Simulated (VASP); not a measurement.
Method: PBEsol GGA, VASP's PBE PAW potentials (set 64) (plane waves; VASP 6.6.1).

Input for VASP

KPOINTS_OPT:
```
k-points along high-symmetry lines
15
Line-mode
Reciprocal
  0.000000   0.000000   0.000000 ! GAMMA
  0.500000   0.500000   0.000000 ! S

  0.000000   0.000000   0.000000 ! GAMMA
  0.000000   0.000000   0.500000 ! Z

  0.000000   0.000000   0.000000 ! GAMMA
  0.500000   0.000000   0.000000 ! X

  0.000000   0.000000   0.000000 ! GAMMA
  0.000000   0.500000   0.000000 ! Y

  0.000000   0.000000   0.000000 ! GAMMA
  0.500000   0.000000   0.500000 ! U

  0.000000   0.000000   0.000000 ! GAMMA
  0.000000   0.500000   0.500000 ! T

  0.500000   0.500000   0.000000 ! S
  0.500000   0.500000   0.500000 ! R

  0.000000   0.000000   0.500000 ! Z
  0.500000   0.500000   0.500000 ! R
```

File POSCAR:
```
Ge
1
    5.7197878834     0.0000000000     0.0000000000
    0.0000000000     4.1127962028     0.0000000000
    0.0000000000     0.0000000000     3.9865154334
Ge
4
Direct
  0.9973433897   0.0000000000   0.0000000000
  0.2526566103   0.0000000000   0.5000000000
  0.4973433897   0.5000000000   0.5000000000
  0.7526566103   0.5000000000   0.0000000000
```

KPOINTS:
```
Automatic mesh
0
Gamma
4 6 6
0 0 0
```

INCAR:
```
SYSTEM = Ge
PREC = Accurate
ENCUT = 400
EDIFF = 1E-6
NELM = 100
ALGO = Normal
LREAL = .FALSE.
LASPH = .TRUE.
ISMEAR = 0
SIGMA = 0.05
GGA = PS
LMAXMIX = 4
LWAVE = .TRUE.
LCHARG = .FALSE.
LORBIT = 11
ISIF = 2
```

POTCAR, in this order: Ge_d (PBE.64 set). Program: vasp_std.

The run wrote:

### OSZICAR
```
       N       E                     dE             d eps       ncg     rms          rms(c)
DAV:   1     0.447852356965E+03    0.44785E+03   -0.25518E+04  3552   0.404E+03
DAV:   2     0.552589513878E+02   -0.39259E+03   -0.38685E+03  3168   0.750E+02
DAV:   3    -0.164865507831E+02   -0.71746E+02   -0.71303E+02  3669   0.202E+02
DAV:   4    -0.198910235080E+02   -0.34045E+01   -0.33999E+01  3526   0.532E+01
DAV:   5    -0.199628143323E+02   -0.71791E-01   -0.71773E-01  3708   0.842E+00    0.441E+00
DAV:   6    -0.197829869256E+02    0.17983E+00   -0.94511E-02  4003   0.303E+00    0.252E+00
DAV:   7    -0.196902627752E+02    0.92724E-01   -0.13850E-01  3351   0.289E+00    0.200E-01
DAV:   8    -0.196925054194E+02   -0.22426E-02   -0.16908E-02  3687   0.148E+00    0.944E-02
DAV:   9    -0.196928381144E+02   -0.33269E-03   -0.44778E-04  3796   0.133E-01    0.326E-02
DAV:  10    -0.196928903892E+02   -0.52275E-04   -0.83109E-05  3866   0.993E-02    0.770E-03
DAV:  11    -0.196928938572E+02   -0.34679E-05   -0.75642E-06  3003   0.196E-02    0.180E-03
DAV:  12    -0.196928941937E+02   -0.33651E-06   -0.88009E-07  2367   0.880E-03
   1 F= -.19692894E+02 E0= -.19692629E+02  d E =-.530820E-03
       N       E                     dE             ncg
       N       E                     dE             ncg
       N       E                     dE             ncg
```

**OUTCAR**
```
------------------------ aborting loop because EDIFF is reached ----------------------------------------
  FORCE on cell =-STRESS in cart. coord.  units (eV):
  Direction    XX          YY          ZZ          XY          YZ          ZX
  --------------------------------------------------------------------------------------
  Total       -1.2248265     -1.8212504     -0.2069648      0.0000000      0.0000000      0.0000000
  in kB      -20.9254397    -31.1149914     -3.5358720      0.0000000      0.0000000      0.0000000
  external PRESSURE =     -18.5254344 kB  Pullay stress =       0.0000000 kB
  volume of cell :       93.78
      direct lattice vectors                 reciprocal lattice vectors
     5.719787883  0.000000000  0.000000000     0.174831658  0.000000000  0.000000000
     0.000000000  4.112796203  0.000000000     0.000000000  0.243143582  0.000000000
     0.000000000  0.000000000  3.986515433     0.000000000  0.000000000  0.250845636
 POSITION                                       TOTAL-FORCE (eV/Angst)
 -----------------------------------------------------------------------------------
      5.70459      0.00000      0.00000        -0.004429     -0.000000      0.000000
      1.44514      0.00000      1.99326         0.004429      0.000000     -0.000000
      2.84470      2.05640      1.99326        -0.004429     -0.000000      0.000000
      4.30504      2.05640      0.00000         0.004429     -0.000000     -0.000000
 -----------------------------------------------------------------------------------
    total drift:                               -0.000000      0.000000      0.000000
  FREE ENERGIE OF THE ION-ELECTRON SYSTEM (eV)
  ---------------------------------------------------
  free  energy   TOTEN  =       -19.6928941937 eV

  energy  without entropy=      -19.6923633739  energy(sigma->0) =      -19.69262878

 total charge

# of ion       s       p       d       tot
------------------------------------------
    1        1.135   1.220  10.018  12.373
    2        1.135   1.220  10.018  12.373
    3        1.135   1.220  10.018  12.373
    4        1.135   1.220  10.018  12.373
--------------------------------------------------
tot          4.542   4.878  40.072  49.493
```
(Selected blocks of OUTCAR.)

The compound is Ge in the diamond structure. This is a bulk cell without vacuum, strained by unequal amounts along its three axes, so it is orthorhombic and no longer cubic. Its shape is held fixed in this run.
